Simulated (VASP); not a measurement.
Method: PBEsol GGA, VASP's PBE PAW potentials (set 64) (plane waves; VASP 6.6.1).

A VASP calculation is set up with these files.

POSCAR:
```
ZrSe2
1
    1.8436676418    -3.1933263115    -0.0000000000
    1.8436676418     3.1933263115     0.0000000000
   -0.0000000000    -0.0000000000     5.8966528134
Zr Se
1 2
Direct
  0.0000000000   0.0000000000   0.0000000000
  0.3333330000   0.6666670000   0.2716145051
  0.6666670000   0.3333330000   0.7283854949
```

INCAR:
```
! general
SYSTEM  = ZrSe2
PREC    = Accurate
ENCUT   = 480
LREAL   = .FALSE.
LASPH   = .TRUE.

! electronic loop
EDIFF   = 1E-7
NELM    = 100
ALGO    = Normal
LMAXMIX = 4

! smearing
ISMEAR  = 0
SIGMA   = 0.05

! functional
GGA     = PS

! ions
IBRION  = 2
NSW     = 40
ISIF    = 3
EDIFFG  = -0.01
PSTRESS = 20

! output
LWAVE   = .FALSE.
LCHARG  = .FALSE.
```

### KPOINTS
```
Automatic mesh
0
Gamma
6 6 4
0 0 0
```

POTCAR, in this order: Zr_sv Se (PBE.64 set). Program: vasp_std.

What VASP printed:

File OSZICAR:
```
       N       E                     dE             d eps       ncg     rms          rms(c)
DAV:   1     0.162905074614E+03    0.16291E+03   -0.11522E+04   768   0.129E+03
DAV:   2    -0.135542690979E+02   -0.17646E+03   -0.17377E+03   976   0.299E+02
DAV:   3    -0.220035169421E+02   -0.84492E+01   -0.84233E+01  1352   0.615E+01
DAV:   4    -0.221917517077E+02   -0.18823E+00   -0.18822E+00   968   0.743E+00
DAV:   5    -0.221939258302E+02   -0.21741E-02   -0.21741E-02  1240   0.741E-01    0.151E+01
DAV:   6    -0.208601415550E+02    0.13338E+01   -0.64656E+00   912   0.137E+01    0.637E+00
DAV:   7    -0.207725724471E+02    0.87569E-01   -0.54971E-01   912   0.429E+00    0.286E+00
DAV:   8    -0.207660768975E+02    0.64955E-02   -0.10580E-01  1032   0.201E+00    0.556E-01
DAV:   9    -0.207656635994E+02    0.41330E-03   -0.13120E-02   928   0.911E-01    0.212E-01
DAV:  10    -0.207657604454E+02   -0.96846E-04   -0.96760E-04  1168   0.242E-01    0.817E-02
DAV:  11    -0.207657387071E+02    0.21738E-04   -0.66643E-05   976   0.490E-02    0.239E-02
DAV:  12    -0.207657422984E+02   -0.35913E-05   -0.13652E-05   960   0.319E-02    0.496E-03
DAV:  13    -0.207657420996E+02    0.19884E-06   -0.57597E-07  1096   0.605E-03    0.210E-03
DAV:  14    -0.207657420107E+02    0.88846E-07   -0.23923E-07   880   0.313E-03
   1 F= -.19899018E+02 E0= -.19898811E+02  d E =-.198990E+02
```

**OUTCAR**
```
------------------------ aborting loop because EDIFF is reached ----------------------------------------
  FORCE on cell =-STRESS in cart. coord.  units (eV):
  Direction    XX          YY          ZZ          XY          YZ          ZX
  --------------------------------------------------------------------------------------
  Total        0.8618714      0.8618716      0.8723406      0.0000000      0.0000000      0.0000000
  in kB       19.8880212     19.8880247     20.1296026      0.0000000      0.0000000      0.0000000
  external PRESSURE =      -0.0314505 kB  Pullay stress =      20.0000000 kB
  volume of cell :       69.43
      direct lattice vectors                 reciprocal lattice vectors
     1.843667642 -3.193326311  0.000000000     0.271198555 -0.156576545  0.000000000
     1.843667642  3.193326311  0.000000000     0.271198555  0.156576545  0.000000000
     0.000000000  0.000000000  5.896652813     0.000000000  0.000000000  0.169587736
  FREE ENERGIE OF THE ION-ELECTRON SYSTEM (eV)
  ---------------------------------------------------
  free  energy   TOTEN  =       -20.7657420107 eV

  energy  without entropy=      -20.7653285422  energy(sigma->0) =      -20.76553528
  enthalpy is  TOTEN    =       -19.8990178568 eV   P V=        0.8667241539

 reached required accuracy - stopping structural energy minimisation
```
(Selected blocks of OUTCAR.)

Without a dispersion term in the relaxation, distances and binding between the weakly bound layers, chains or molecules are unreliable, and so is what depends on them.

The compound is ZrSe2 in the 1T layered structure. It was relaxed first under an external pressure of 2 GPa. The k-mesh is coarse (spacing up to 0.33 per Å, 2π included), so the numbers may not be converged in it.
